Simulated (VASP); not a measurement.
Calculation: exact exchange on PBE orbitals, VASP's PBE PAW potentials (set 64) (plane waves; VASP).

A VASP calculation is set up with these files.

### POSCAR
```
C
1
    0.0000000000     1.8069700000     1.8069700000
    1.8069700000     0.0000000000     1.8069700000
    1.8069700000     1.8069700000     0.0000000000
C
2
Direct
  0.0000000000   0.0000000000   0.0000000000
  0.2500000000   0.2500000000   0.2500000000
```

### KPOINTS
```
Automatic mesh
0
Gamma
4 4 4
0 0 0
```

### INCAR
```
! general
SYSTEM   = C
PREC     = Normal
ENCUT    = 500
LREAL    = .FALSE.
LASPH    = .TRUE.
ISYM     = 3

! electronic loop
EDIFF    = 1E-8
NELM     = 1
ALGO     = Eigenval

! smearing
ISMEAR   = 0
SIGMA    = 0.01

! functional
GGA      = PE
AGGAC    = 0.0
ALDAC    = 0.0
LHFCALC  = .TRUE.
AEXX     = 1.0
PRECFOCK = Normal

! output
LWAVE    = .FALSE.
LCHARG   = .FALSE.
```

POTCAR, in this order: C_GW_new (PBE.64 set). Program: vasp_std. Read from the step before: WAVECAR.

Output of the run:

File OSZICAR:
```
       N       E                     dE             d eps       ncg     rms          rms(c)
EIG:   1    -0.302652870585E+02   -0.30265E+02    0.00000E+00     0   0.000E+00
   1 F= -.30265287E+02 E0= -.30265287E+02  d E =-.320074E-84
```

File OUTCAR:
```
------------------------ aborting loop because EDIFF is reached ----------------------------------------
  volume of cell :       11.80
      direct lattice vectors                 reciprocal lattice vectors
     0.000000000  1.806970000  1.806970000    -0.276706309  0.276706309  0.276706309
     1.806970000  0.000000000  1.806970000     0.276706309 -0.276706309  0.276706309
     1.806970000  1.806970000  0.000000000     0.276706309  0.276706309 -0.276706309
 POSITION                                       TOTAL-FORCE (eV/Angst)
 -----------------------------------------------------------------------------------
      0.00000      0.00000      0.00000         0.000000      0.000000      0.000000
      0.90348      0.90348      0.90348        -0.000000     -0.000000     -0.000000
 -----------------------------------------------------------------------------------
    total drift:                               -0.000002     -0.000000     -0.000001
  FREE ENERGIE OF THE ION-ELECTRON SYSTEM (eV)
  ---------------------------------------------------
  free  energy   TOTEN  =       -30.2652870585 eV

  energy  without entropy=      -30.2652870585  energy(sigma->0) =      -30.26528706

  exchange ACFDT corr.  =         0.00000000  see jH, gK, PRB 81, 115126
```
(Selected blocks of OUTCAR.)

The energy is the total energy with exact exchange, taken once on fixed PBE orbitals. It holds no correlation energy.

The compound is C in the diamond structure. This cell is one point of a volume scan, at 1.04 of the reference volume. The k-mesh is coarse (spacing up to 0.75 per Å, 2π included), so the numbers may not be converged in it.
